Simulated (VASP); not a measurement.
# TiSe: vacancies and antisites compared, part 2 of 9

Which native defect is cheapest in TiSe, and how does that change with the growth condition? The start is a cell from a database of measured crystal structures.

VASP 6.6.1, plane waves and PAW; the level of theory is named at each step.

Still holding for the runs below: The k-mesh is coarse for a metal.

So far. Step 2 (Relaxing the host crystal): The run ended after 8 ionic steps, 0.132 eV below its first step, once forces and stress met EDIFFG = -0.02.

## (3) The supercell without the defect

Level of this step: PBEsol, no spin polarisation; plane waves and PAW (Se, Ti) (VASP).

System of this step: TiSe. It takes space group Pnma (No. 62, orthorhombic). The conventional cell has a = 6.378 Å, b = 3.422 Å, c = 6.179 Å, α = 90.00°, β = 90.00°, γ = 90.00°. Nearest to Se lie 6 Ti at 2.51 to 2.73 Å. Nearest to Ti lie 6 Se at 2.51 to 2.73 Å. Nearest to Ti lie 6 Se at 2.51 to 2.73 Å. Farther neighbours and most contacts between anions are not listed.

The same cell, mesh and cutoff without the defect give the energy to subtract and, in a gapped host, the band edges to count from, so that most errors cancel.

File INCAR:

```
SYSTEM = TiSe
PREC = Normal
ENCUT = 300
EDIFF = 1E-05
NELM = 120
ISMEAR = 1
SIGMA = 0.2
LREAL = Auto
ALGO = Fast
GGA = PS
LORBIT = 11
LWAVE = .FALSE.
LCHARG = .FALSE.
KPAR = 4
NCORE = 2
```

File POSCAR:

```
TiSe
1.0
    0.0000000000      3.4219054977      6.1792521360
    6.3779810550      0.0000000000      6.1792521360
   12.7559621100      6.8438109954      0.0000000000
Se Ti
16 16
Direct
    0.2728298256      0.3067241972      0.2385850872
    0.2728298256      0.3067241972      0.7385850872
    0.7728298256      0.8067241973      0.4885850872
    0.7728298256      0.8067241973      0.9885850872
    0.8067241972      0.2728298257      0.2216379014
    0.8067241972      0.2728298257      0.7216379014
    0.3067241972      0.7728298257      0.4716379014
    0.3067241973      0.7728298256      0.9716379014
    0.6932758028      0.2271701743      0.0283620986
    0.6932758027      0.2271701744      0.5283620986
    0.1932758027      0.7271701744      0.2783620986
    0.1932758027      0.7271701744      0.7783620986
    0.2271701744      0.1932758028      0.0114149128
    0.2271701743      0.1932758028      0.5114149128
    0.7271701743      0.6932758028      0.2614149128
    0.7271701743      0.6932758028      0.7614149128
    0.9754710152      0.2192929738      0.3872644924
    0.9754710152      0.2192929738      0.8872644924
    0.4754710152      0.7192929738      0.6372644924
    0.4754710152      0.7192929738      0.1372644924
    0.2192929738      0.4754710152      0.0153535131
    0.2192929738      0.4754710152      0.5153535131
    0.7192929738      0.9754710152      0.2653535131
    0.7192929738      0.9754710152      0.7653535131
    0.2807070262      0.0245289848      0.2346464869
    0.2807070262      0.0245289848      0.7346464869
    0.7807070262      0.5245289848      0.4846464869
    0.7807070262      0.5245289848      0.9846464869
    0.5245289848      0.2807070262      0.8627355076
    0.5245289848      0.2807070262      0.3627355076
    0.0245289848      0.7807070262      0.1127355076
    0.0245289848      0.7807070262      0.6127355076
```

File KPOINTS:

```
Automatic mesh
0
Gamma
4 4 2
0 0 0
```

PAW data sets: Se and Ti (PBE family, release 64).

On the command line:

```
$ mpirun -np 8 vasp_std
```

Log:

```text
[banner, memory and clock lines left out]
running    8 mpi-ranks, on    1 nodes
 distrk:  each k-point on    2 cores,    4 groups
 distr:  one band on    2 cores,    1 groups

 POSCAR found type information on POSCAR SeTi
 POSCAR found :  2 types and      32 ions
 [... a notice as in an earlier step ...]

 LDA part: xc-table for (Slater+PW92), standard interpolation
|                                                                             |
|           W    W    AA    RRRRR   N    N  II  N    N   GGGG   !!!           |
|           W    W   A  A   R    R  NN   N  II  NN   N  G    G  !!!           |
|           W    W  A    A  R    R  N N  N  II  N N  N  G       !!!           |
|           W WW W  AAAAAA  RRRRR   N  N N  II  N  N N  G  GGG   !            |
|           WW  WW  A    A  R   R   N   NN  II  N   NN  G    G                |
|           W    W  A    A  R    R  N    N  II  N    N   GGGG   !!!           |
|                                                                             |
|     Your reciprocal lattice and k-lattice belong to different lattice       |
|     classes:                                                                |
|                                                                             |
|        The reciprocal lattice is triclinic,                                 |
|        whereas your k-lattice is body-centered orthorhombic.                |
|                                                                             |
|     Results are often still useful ...                                      |
|                                                                             |

 POSCAR, INCAR and KPOINTS ok, starting setup
 FFT: planning ... GRIDC
 FFT: planning ... GRID_SOFT
 FFT: planning ... GRID
 WAVECAR not read
 entering main loop
       N       E                     dE             d eps       ncg     rms          rms(c)
DAV:   1     0.104927544896E+04    0.10493E+04   -0.40029E+04  3880   0.953E+02
DAV:   2    -0.700407569973E+00   -0.10500E+04   -0.10205E+04  3888   0.285E+02
DAV:   4    -0.254502811092E+03   -0.14613E+02   -0.14417E+02  4928   0.344E+01
DAV:   5    -0.254850965835E+03   -0.34815E+00   -0.34644E+00  4936   0.508E+00    0.579E+01
RMM:   6    -0.230875394441E+03    0.23976E+02   -0.10163E+02  3893   0.352E+01    0.130E+01
RMM:   7    -0.233904784854E+03   -0.30294E+01   -0.47531E+01  4039   0.119E+01    0.993E+00
RMM:   8    -0.233685821196E+03    0.21896E+00   -0.33725E+00  4702   0.425E+00    0.909E+00
RMM:   9    -0.232590563260E+03    0.10953E+01   -0.61647E+00  4809   0.795E+00    0.801E+00
RMM:  10    -0.232626031555E+03   -0.35468E-01   -0.90653E-01  4445   0.267E+00    0.211E+00
RMM:  11    -0.232622049238E+03    0.39823E-02   -0.25078E-01  4598   0.170E+00    0.274E+00
RMM:  12    -0.232606391657E+03    0.15658E-01   -0.70701E-02  4772   0.795E-01    0.225E+00
RMM:  13    -0.232629866367E+03   -0.23475E-01   -0.45524E-01  5927   0.174E+00    0.895E-01
RMM:  14    -0.232595712014E+03    0.34154E-01   -0.28892E-01  5621   0.156E+00    0.491E-01
RMM:  15    -0.232596669800E+03   -0.95779E-03   -0.14225E-02  4588   0.340E-01    0.558E-01
RMM:  16    -0.232594880293E+03    0.17895E-02   -0.35388E-03  4521   0.243E-01    0.194E-01
RMM:  17    -0.232594484131E+03    0.39616E-03   -0.32270E-03  4640   0.119E-01    0.959E-02
RMM:  18    -0.232594555126E+03   -0.70995E-04   -0.49667E-04  5025   0.619E-02    0.116E-01
RMM:  19    -0.232594540349E+03    0.14777E-04   -0.35396E-04  4966   0.464E-02    0.649E-02
RMM:  20    -0.232594558918E+03   -0.18568E-04   -0.56638E-05  3923   0.250E-02    0.500E-02
RMM:  21    -0.232594567209E+03   -0.82916E-05   -0.19908E-05  3099   0.119E-02
   1 F= -.23259457E+03 E0= -.23258890E+03  d E =-.170022E-01
```

Elapsed: 92 s, on 8 MPI ranks of AMD EPYC 7R43, shared host; peak memory 2.2 GiB.

From OUTCAR (step 3):

```text
  LATTYP: Found a triclinic cell.
 ALAT       =    17.7608332348
 B/A-ratio  =     0.6312530972
 C/A-ratio  =     1.2509473896
 COS(alpha) =     0.0098197293
 COS(beta)  =     0.6058695603
 COS(gamma) =     0.7920753217

 Subroutine GETGRP returns: Found  2 space group operations
 (whereof  2 operations were pure point group operations)

The static configuration has the point symmetry S_2 .

 Found     20 irreducible k-points:

   k-points           NKPTS =     20   k-points in BZ     NKDIM =     20   number of bands    NBANDS=     97

   dimension x,y,z NGX =    30 NGY =   40 NGZ =   64
   dimension x,y,z NGXF=    60 NGYF=   80 NGZF=  128

   ENCUT  =  300.0 eV  22.05 Ry    4.70 a.u.   9.98 12.54 20.44*2*pi/ulx,y,z

   NELECT =     160.0000    total number of electrons

 E-fermi :   5.8498

 k-point     1 :       0.0000    0.0000    0.0000
  band No.  band energies     occupation
    ...
     79       5.4984      2.03229
     80       5.5570      2.05847
     81       5.8593      0.91952
     82       5.8593      0.91952
     83       5.8914      0.65618
     84       6.1110     -0.06909
     85       6.2983     -0.00676
     86       6.2983     -0.00676
     87       6.3060     -0.00581
     88       6.6598     -0.00000
    ...

 k-point     2 :       0.2500    0.0000    0.0000
  band No.  band energies     occupation
    ...
     78       5.5438      2.05260
     79       5.5614      2.06031
     80       5.7895      1.48524
     81       5.8658      0.86436
     82       5.8858      0.70034
     83       6.0825     -0.06968
     84       6.2335     -0.02061
     85       6.2554     -0.01457
     86       6.3396     -0.00289
     87       6.4011     -0.00068
    ...

  Total        1.1973643     -0.0560590     -0.2088628     -0.0016073     -0.0035230     -0.0018462
  in kB        3.5562291     -0.1664978     -0.6203326     -0.0047737     -0.0104633     -0.0054834
  external PRESSURE =       0.9231329 kB  Pullay stress =       0.0000000 kB

  energy-cutoff  :      300.00
  volume of cell :      539.44
      direct lattice vectors                 reciprocal lattice vectors
     0.000000000  3.421905498  6.179252136    -0.078394714  0.146117419  0.080915941
     6.377981055  0.000000000  6.179252136     0.078394714 -0.146117419  0.080915941
    12.755962110  6.843810995  0.000000000     0.039197357  0.073058710 -0.040457970

 POSITION                                       TOTAL-FORCE (eV/Angst)
 -----------------------------------------------------------------------------------
      4.99966      2.56643      3.58121         0.047134      0.000048     -0.048974
     11.37764      5.98833      3.58121         0.047134      0.000048     -0.048974
     11.37764      5.98833      9.76046         0.047134      0.000048     -0.048974
     17.75563      9.41024      9.76046         0.047134      0.000048     -0.048974
      4.56731      4.27738      6.67084        -0.051138      0.003073     -0.047936
     10.94529      7.69929      6.67084        -0.051138      0.003073     -0.047936
     10.94529      4.27738      6.67084        -0.051138      0.003073     -0.047936
     17.32327      7.69929      6.67084        -0.051138      0.003073     -0.047936
      1.81067      2.56643      5.68767         0.051138     -0.003073      0.047936
      8.18865      5.98833      5.68767         0.051138     -0.003073      0.047936
      8.18865      2.56643      5.68767         0.051138     -0.003073      0.047936
     14.56664      5.98833      5.68767         0.051138     -0.003073      0.047936
      1.37832      0.85548      2.59804        -0.047134     -0.000048      0.048974
      7.75630      4.27738      2.59804        -0.047134     -0.000048      0.048974
      7.75630      4.27738      8.77729        -0.047134     -0.000048      0.048974
     14.13428      7.69929      8.77729        -0.047134     -0.000048      0.048974
      6.33858      5.98833      7.38275        -0.012103     -0.000087      0.013346
     12.71656      9.41024      7.38275        -0.012103     -0.000087      0.013346
     12.71656      5.98833      7.38275        -0.012103     -0.000087      0.013346
      6.33858      2.56643      7.38275        -0.012103     -0.000087      0.013346
      3.22839      0.85548      4.29312         0.013187      0.000538      0.013367
      9.60638      4.27738      4.29312         0.013187      0.000538      0.013367
      9.60638      4.27738     10.47237         0.013187      0.000538      0.013367
     15.98436      7.69929     10.47237         0.013187      0.000538      0.013367
      3.14959      2.56643      1.88613        -0.013187     -0.000538     -0.013367
      9.52757      5.98833      1.88613        -0.013187     -0.000538     -0.013367
      9.52757      5.98833      8.06538        -0.013187     -0.000538     -0.013367
     15.90555      9.41024      8.06538        -0.013187     -0.000538     -0.013367
     12.79537      7.69929      4.97576         0.012103      0.000087     -0.013346
      6.41738      4.27738      4.97576         0.012103      0.000087     -0.013346
      6.41738      0.85548      4.97576         0.012103      0.000087     -0.013346
     12.79537      4.27738      4.97576         0.012103      0.000087     -0.013346
 -----------------------------------------------------------------------------------
    total drift:                               -0.000001      0.000001      0.000000

  FREE ENERGIE OF THE ION-ELECTRON SYSTEM (eV)
  ---------------------------------------------------
  free  energy   TOTEN  =      -232.5945672093 eV

  energy  without entropy=     -232.5775649709  energy(sigma->0) =     -232.58889980

 total charge
# of ion       s       p       d       tot
------------------------------------------
    1        1.437   2.450   0.073   3.959
    2        1.437   2.450   0.073   3.959
    3        1.437   2.450   0.073   3.959
    4        1.437   2.450   0.073   3.959
    5        1.437   2.450   0.073   3.959
    6        1.437   2.450   0.073   3.959
    7        1.437   2.450   0.073   3.959
    8        1.437   2.450   0.073   3.959
    9        1.437   2.450   0.073   3.959
   10        1.437   2.450   0.073   3.959
   11        1.437   2.450   0.073   3.959
   12        1.437   2.450   0.073   3.959
   13        1.437   2.450   0.073   3.959
   14        1.437   2.450   0.073   3.959
   15        1.437   2.450   0.073   3.959
   16        1.437   2.450   0.073   3.959
   17        0.390   0.570   2.636   3.596
   18        0.390   0.570   2.636   3.596
   19        0.390   0.570   2.636   3.596
   20        0.390   0.570   2.636   3.596
   21        0.390   0.570   2.636   3.596
   22        0.390   0.570   2.636   3.596
   23        0.390   0.570   2.636   3.596
   24        0.390   0.570   2.636   3.596
   25        0.390   0.570   2.636   3.596
   26        0.390   0.570   2.636   3.596
   27        0.390   0.570   2.636   3.596
   28        0.390   0.570   2.636   3.596
   29        0.390   0.570   2.636   3.596
   30        0.390   0.570   2.636   3.596
   31        0.390   0.570   2.636   3.596
   32        0.390   0.570   2.636   3.596
--------------------------------------------------
tot         29.222  48.329  43.342 120.893

[... 7 further parts left out ...]
```

Numbers from this step:

```yaml
electronic_cycles: 21
electrons: 160
free_energy_toten: -232.5946 eV
energy_at_zero_smearing: -232.5889 eV
fermi_energy: 5.850 eV
```

Force (size) by element, in eV/Å:

| element | atoms | mean | spread (r.m.s.) | least | largest |
| --- | --- | --- | --- | --- | --- |
| Se | 16 | 0.0691 | 0.0011 | 0.0680 | 0.0702 |
| Ti | 16 | 0.0184 | 0.0004 | 0.0180 | 0.0188 |

The atoms with the largest values:

| atom | x, y, z (Å) | force (eV/Å) |
| --- | --- | --- |
| Se8 | 17.32, 7.70, 6.67 | -0.0511, 0.0031, -0.0479 |
| Se7 | 10.95, 4.28, 6.67 | -0.0511, 0.0031, -0.0479 |
| Se6 | 10.95, 7.70, 6.67 | -0.0511, 0.0031, -0.0479 |
| Se5 | 4.57, 4.28, 6.67 | -0.0511, 0.0031, -0.0479 |
| Se12 | 14.57, 5.99, 5.69 | 0.0511, -0.0031, 0.0479 |
| Se11 | 8.19, 2.57, 5.69 | 0.0511, -0.0031, 0.0479 |
| Se10 | 8.19, 5.99, 5.69 | 0.0511, -0.0031, 0.0479 |
| Se9 | 1.81, 2.57, 5.69 | 0.0511, -0.0031, 0.0479 |

The host is treated as a metal, as its relaxation found a gap under 0.3 eV or none, and only the neutral defect is run.

(Part 2 of 9 ends here.)

[Lines on the potential files, build, host, timing and source positions are cut from VASP's logs without a mark.]

[Logs are printed without paths, hosts, clocks, repeated set-up lines and the standing remarks that a program may print on its own settings, such as how far it seeks lower states.]

[Hosts, paths, dates, database ids (printed as entryN), source tags and the programs' standing remarks are cut or masked in the printed files.]

[In band tables of VASP the shares of atoms and orbitals are scaled to a sum of 1 inside the atoms' spheres.]

[Runs that stopped without an error message from VASP are left out.]
